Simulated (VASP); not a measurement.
All values below come from LDA (Ceperley-Alder, Perdew-Zunger), VASP's LDA PAW potentials (set 64) (plane waves; VASP).

VASP input:

### KPOINTS
```
k-points along high-symmetry lines
12
Line-mode
Reciprocal
  0.000000   0.000000   0.000000 ! GAMMA
  0.500000   0.500000   0.500000 ! T

  0.500000   0.500000   0.500000 ! T
  0.812500   0.187500   0.500000 ! H_2

  0.500000  -0.187500   0.187500 ! H_0
  0.500000   0.000000  -0.000000 ! L

  0.500000   0.000000  -0.000000 ! L
  0.000000   0.000000   0.000000 ! GAMMA

  0.000000   0.000000   0.000000 ! GAMMA
  0.343750  -0.343750  -0.000000 ! S_0

  0.656250  -0.000000   0.343750 ! S_2
  0.500000   0.000000   0.500000 ! F

  0.500000   0.000000   0.500000 ! F
  0.000000   0.000000   0.000000 ! GAMMA
```

### INCAR
```
SYSTEM = FeO
PREC = Accurate
ENCUT = 520
EDIFF = 1E-7
NELM = 100
ALGO = Normal
LREAL = .FALSE.
LASPH = .TRUE.
ISMEAR = 0
SIGMA = 0.05
LMAXMIX = 4
ISPIN = 2
MAGMOM = 3.2 -3.2 0.0 0.0
LORBIT = 11
LWAVE = .FALSE.
LCHARG = .FALSE.
ICHARG = 11
```

POSCAR:
```
FeO
1
    4.4132563010     2.4733426659     2.4733426659
    2.4733426659     4.4132563010     2.4733426659
    2.4733426659     2.4733426659     4.4132563010
Fe O
2 2
Direct
  0.0000000000   0.0000000000   0.0000000000
  0.5000000000   0.5000000000   0.5000000000
  0.2500000000   0.2500000000   0.2500000000
  0.7500000000   0.7500000000   0.7500000000
```

POTCAR, in this order: Fe O (LDA.64 set). Program: vasp_std. Read from the step before: CHGCAR.

The resulting files:

**OUTCAR**
```
 ion  position               nearest neighbor table
   1  0.000  0.000  0.000-   4 2.08   4 2.08   4 2.08   3 2.08   3 2.08   3 2.08
   2  0.500  0.500  0.500-   3 2.08   3 2.08   3 2.08   4 2.08   4 2.08   4 2.08
   3  0.250  0.250  0.250-   1 2.08   1 2.08   1 2.08   2 2.08   2 2.08   2 2.08
   4  0.750  0.750  0.750-   2 2.08   2 2.08   2 2.08   1 2.08   1 2.08   1 2.08
  LATTYP: Found a trigonal (rhomboedric) cell.
 ALAT       =     5.6313123749
 COS(alpha) =     0.8813287400
 Subroutine PRICEL returns following result:
  LATTYP: Found a trigonal (rhomboedric) cell.
 ALAT       =     3.1320204696
 COS(alpha) =     0.6163673095
 Subroutine GETGRP returns: Found 12 space group operations
The static configuration has the point symmetry D_3d.
The dynamic configuration has the point symmetry D_3d.
The overall configuration has the point symmetry D_3d.
 Subroutine INISYM returns: Found 12 space group operations
   k-points           NKPTS =     84   k-points in BZ     NKDIM =     84   number of bands    NBANDS=     18
   number of dos      NEDOS =    301   number of ions     NIONS =      4
   total plane-waves  NPLWV =  74088
   dimension x,y,z NGX =    42 NGY =   42 NGZ =   42
   dimension x,y,z NGXF=    84 NGYF=   84 NGZF=   84
   ions per type =               2   2
   PREC   = accura    normal or accurate (medium, high low for compatibility)
   ISTART =      0    job   : 0-new  1-cont  2-samecut
   ICHARG =     11    charge: 1-file 2-atom 10-const
   ISPIN  =      2    spin polarized calculation?
   LNONCOLLINEAR =      F non collinear calculations
   LSORBIT =      F    spin-orbit coupling
   INIWAV =      1    electr: 0-lowe 1-rand  2-diag
   ENCUT  =  520.0 eV  38.22 Ry    6.18 a.u.  10.47 10.47 10.47*2*pi/ulx,y,z
   NELM   =    100;   NELMIN=  2; NELMDL= -5     # of ELM steps
   EDIFF  = 0.1E-06   stopping-criterion for ELM
   LREAL  =      F    real-space projection
   NLSPLINE    = F    spline interpolate recip. space projectors
   LMAXMIX     =    4 max onsite mixed and CHGCAR
   VOSKOWN=      0    Vosko Wilk Nusair interpolation
   EDIFFG = 0.1E-05   stopping-criterion for IOM
   NSW    =      0    number of steps for IOM
   NBLOCK =      1;   KBLOCK =      1    inner block; outer block
   IBRION =     -1    ionic relax: 0-MD 1-quasi-New 2-CG
   NFREE  =      0    steps in history (QN), initial steepest desc. (CG)
   ISIF   =      2    stress and relaxation
   ISYM   =      2    0-nonsym 1-usesym 2-fastsym
   TEIN   =    0.0    initial temperature
   TEBEG  =    0.0;   TEEND  =   0.0 temperature during run
   SMASS  =  -3.00    Nose mass-parameter (am)
   PSTRESS=    0.0 pullay stress
   NELECT =      28.0000    total number of electrons
   EFERMI =   0.00;   METHOD = LEGACY
   ISMEAR =     0;   SIGMA  =   0.05  broadening in eV -4-tet -1-fermi 0-gaus
   IALGO  =     38    algorithm
   LDIAG  =      T    sub-space diagonalisation (order eigenvalues)
   IMIX   =      4    mixing-type and parameters
     AMIX     =   0.40;   BMIX     =  1.00
     AMIX_MAG =   1.60;   BMIX_MAG =  1.00
     AMIN     =   0.10
   GGA     = CA    functional components
   VOSKOWN =     0    Vosko Wilk Nusair interpolation
   LHFCALC =     F    Hartree Fock is set to
   LHFONE  =     F    Hartree Fock one center treatment
   AEXX    =    0.0000 exact exchange contribution
   IVDW    =     0    specifies the selected vdW correction
   LEPSILON=     F    determine dielectric tensor
   LRPA    =     F    only Hartree local field effects (RPA)
  energy-cutoff  :      520.00
  volume of cell :       35.22
      direct lattice vectors                 reciprocal lattice vectors
     4.413256301  2.473342666  2.473342666     0.379270668 -0.136216198 -0.136216198
     2.473342666  4.413256301  2.473342666    -0.136216198  0.379270668 -0.136216198
     2.473342666  2.473342666  4.413256301    -0.136216198 -0.136216198  0.379270668
 k-point     1 :   0.0000 0.0000 0.0000  plane waves:     951
 k-point     2 :   0.0455 0.0455 0.0455  plane waves:     957
 k-point     3 :   0.0909 0.0909 0.0909  plane waves:     959
 k-point     4 :   0.1364 0.1364 0.1364  plane waves:     956
...
```

OSZICAR:
```
       N       E                     dE             d eps       ncg     rms          rms(c)
DAV:   1     0.224910256047E+03    0.22491E+03   -0.13984E+04  6136   0.200E+03
DAV:   2    -0.226710118553E+01   -0.22718E+03   -0.22007E+03  6102   0.401E+02
DAV:   3    -0.305050864939E+02   -0.28238E+02   -0.26000E+02  8494   0.146E+02
DAV:   4    -0.320540857972E+02   -0.15490E+01   -0.15084E+01  7340   0.354E+01
DAV:   5    -0.320999709586E+02   -0.45885E-01   -0.45557E-01  7690   0.502E+00
DAV:   6    -0.321011604473E+02   -0.11895E-02   -0.11893E-02  7850   0.763E-01
DAV:   7    -0.321011892698E+02   -0.28822E-04   -0.28821E-04  7910   0.981E-02
DAV:   8    -0.321011901074E+02   -0.83761E-06   -0.83793E-06  7254   0.136E-02
DAV:   9    -0.321011901337E+02   -0.26268E-07   -0.26365E-07  4226   0.207E-03
   1 F= -.32101190E+02 E0= -.32097909E+02  d E =-.656207E-02  mag=    -0.0000
```

OUTCAR:
```



 magnetization (x)

# of ion       s       p       d       tot
------------------------------------------
    1        0.002  -0.009   3.154   3.147
    2       -0.002   0.009  -3.154  -3.147
    3        0.000   0.000   0.000   0.000
    4        0.000   0.000   0.000   0.000
--------------------------------------------------
tot          0.000   0.000   0.000   0.000
```
(Selected blocks of OUTCAR.)

OUTCAR:
```
 val. band max:        6.8907885104   @ k =   0.5568   0.4432   0.5000

 cond. band min:       6.9160419095   @ k =   0.5284   0.4716   0.5000



 spin component 1

 k-point     1 :       0.0000    0.0000    0.0000
  band No.  band energies     occupation
      1     -13.9905      1.00000
      2     -12.8829      1.00000
      3      -2.5244      1.00000
      4       1.5274      1.00000
      5       1.5274      1.00000
      6       2.2894      1.00000
      7       3.4357      1.00000
      8       3.8910      1.00000
      9       3.8910      1.00000
     10       4.1560      1.00000
     11       4.1560      1.00000
     12       5.1554      1.00000
     13       5.1554      1.00000
     14       6.3405      1.00000
     15       7.0009      0.00486
     16       7.0009      0.00486
     17       8.8902      0.00000
     18       8.8985      0.00000

 k-point     2 :       0.0455    0.0455    0.0455
  band No.  band energies     occupation
      1     -13.9857      1.00000
      2     -12.8897      1.00000
      3      -2.5073      1.00000
      4       1.5326      1.00000
      5       1.5326      1.00000
      6       2.2219      1.00000
      7       3.4776      1.00000
      8       3.8550      1.00000
      9       3.8550      1.00000
     10       4.1642      1.00000
     11       4.1642      1.00000
     12       5.1853      1.00000
     13       5.1853      1.00000
     14       6.3440      1.00000
     15       6.9999      0.00529
     16       6.9999      0.00529
     17       8.8910      0.00000
     18       8.8946      0.00000

 k-point     3 :       0.0909    0.0909    0.0909
  band No.  band energies     occupation
      1     -13.9712      1.00000
      2     -12.9095      1.00000
      3      -2.4560      1.00000
      4       1.5482      1.00000
      5       1.5482      1.00000
      6       2.0451      1.00000
      7       3.5787      1.00000
      8       3.7637      1.00000
...
```

The density is held fixed in this step, so its total energy and stress have no physical meaning.

The compound is FeO in the rock salt, AFM-II order structure. It was relaxed first, which changed the volume by -13 %.
